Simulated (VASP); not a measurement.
Level of theory: PBE GGA, VASP's PBE PAW potentials (set 64) (plane waves; VASP).

VASP ran on this input.

POSCAR:
```
Zn(100) slab
1
    2.6774529878     0.0000000000     0.0000000000
    0.0000000000     4.8652474011     0.0000000000
    0.0000000000     0.0000000000    31.3296162260
Zn
14
Direct
  0.5000000000   0.5000000000   0.2703738232
  0.0000000000   0.0000000000   0.2692872082
  0.0000000000   0.5000000000   0.3503039824
  0.5000000000   0.0000000000   0.3475799389
  0.5000000000   0.5000000000   0.4267849046
  0.0000000000   0.0000000000   0.4233867176
  0.0000000000   0.5000000000   0.5017105430
  0.5000000000   0.0000000000   0.4982894570
  0.5000000000   0.5000000000   0.5766132824
  0.0000000000   0.0000000000   0.5732150954
  0.0000000000   0.5000000000   0.6524200611
  0.5000000000   0.0000000000   0.6496960176
  0.5000000000   0.5000000000   0.7307127918
  0.0000000000   0.0000000000   0.7296261768
```

KPOINTS:
```
kpoints
0
Gamma
 10 6 1
```

INCAR:
```
NELM = 100
LREAL = .False.   ! projection in real space or not
SIGMA = 0.1   ! width (eV)
GGA = PE   ! PBE
SYSTEM = Zn(100) slab
LDIPOL = .True.
PREC = Normal
ALGO = Normal
IDIPOL = 3
ENCUT = 400
DIPOL = 0.5 0.5 0.5
LMAXMIX = 4   ! l cut-off of mixed one-centre charges
LCHARG = .False.
EDIFF = 1E-6
LVHAR = .True.
ISMEAR = 1   ! Methfessel-Paxton
LORBIT = 11   ! lm-projected
NELMIN = 4
LWAVE = .False.
LASPH = .True.
```

POTCAR, in this order: Zn (PBE.64 set). Program: vasp_std. Read from the step before: WAVECAR.

Output of the run:

File OSZICAR:
```
       N       E                     dE             d eps       ncg     rms          rms(c)
DAV:   1    -0.145152706285E+02   -0.14515E+02   -0.63626E-03  7372   0.180E+00    0.107E-01
DAV:   2    -0.145177285830E+02   -0.24580E-02   -0.35830E-02  7772   0.454E+00    0.190E-01
DAV:   3    -0.145134606936E+02    0.42679E-02   -0.12709E-02  7844   0.258E+00    0.505E-03
DAV:   4    -0.145134676700E+02   -0.69765E-05   -0.83004E-05  4956   0.714E-02    0.613E-03
DAV:   5    -0.145134701576E+02   -0.24876E-05   -0.23390E-05  5012   0.359E-02    0.493E-03
DAV:   6    -0.145134699616E+02    0.19601E-06   -0.92897E-07  2976   0.101E-02
   1 F= -.14513470E+02 E0= -.14512119E+02  d E =-.405300E-02
```

### OUTCAR
```
------------------------ aborting loop because EDIFF is reached ----------------------------------------
  FORCE on cell =-STRESS in cart. coord.  units (eV):
  Direction    XX          YY          ZZ          XY          YZ          ZX
  --------------------------------------------------------------------------------------
  Total       -5.5882207     -4.7254360     -0.7166896      0.0000000      0.0000000      0.0000000
  in kB      -21.9382647    -18.5511403     -2.8135835      0.0000000      0.0000000      0.0000000
  external PRESSURE =     -14.4343295 kB  Pullay stress =       0.0000000 kB
  volume of cell :      408.11
      direct lattice vectors                 reciprocal lattice vectors
     2.677452988  0.000000000  0.000000000     0.373489284  0.000000000  0.000000000
     0.000000000  4.865247401  0.000000000     0.000000000  0.205539393  0.000000000
     0.000000000  0.000000000 31.329616226     0.000000000  0.000000000  0.031918680
 POSITION                                       TOTAL-FORCE (eV/Angst)
 -----------------------------------------------------------------------------------
      1.33873      2.43262      8.47071         0.000000      0.000000      0.017951
      0.00000      0.00000      8.43666         0.000000      0.000000      0.034035
      0.00000      2.43262     10.97489         0.000000      0.000000     -0.028624
      1.33873      0.00000     10.88955         0.000000      0.000000     -0.008120
      1.33873      2.43262     13.37101         0.000000      0.000000     -0.024521
      0.00000      0.00000     13.26454         0.000000      0.000000     -0.016246
      0.00000      2.43262     15.71840         0.000000      0.000000      0.004606
      1.33873      0.00000     15.61122         0.000000      0.000000     -0.004606
      1.33873      2.43262     18.06507         0.000000      0.000000      0.016246
      0.00000      0.00000     17.95861         0.000000      0.000000      0.024521
      0.00000      2.43262     20.44007         0.000000      0.000000      0.008120
      1.33873      0.00000     20.35473         0.000000      0.000000      0.028624
      1.33873      2.43262     22.89295         0.000000      0.000000     -0.034035
      0.00000      0.00000     22.85891         0.000000      0.000000     -0.017951
 -----------------------------------------------------------------------------------
    total drift:                                0.000000      0.000000     -0.000000
  FREE ENERGIE OF THE ION-ELECTRON SYSTEM (eV)
  ---------------------------------------------------
  free  energy   TOTEN  =       -14.5134699616 eV

  energy  without entropy=      -14.5094169583  energy(sigma->0) =      -14.51211896

 total charge

# of ion       s       p       d       tot
------------------------------------------
    1        0.613   0.352   9.717  10.682
    2        0.614   0.356   9.717  10.687
    3        0.607   0.406   9.719  10.732
    4        0.610   0.412   9.719  10.740
    5        0.603   0.427   9.720  10.749
    6        0.605   0.428   9.720  10.753
    7        0.604   0.434   9.720  10.758
    8        0.604   0.434   9.720  10.758
    9        0.605   0.428   9.720  10.753
   10        0.603   0.427   9.720  10.749
   11        0.610   0.412   9.719  10.740
   12        0.607   0.406   9.719  10.732
   13        0.614   0.356   9.717  10.687
   14        0.613   0.352   9.717  10.682
--------------------------------------------------
tot          8.510   5.627 136.066 150.203
```
(Selected blocks of OUTCAR.)

The cell is a thin slab with vacuum, built from Zn (hcp): (100) face.
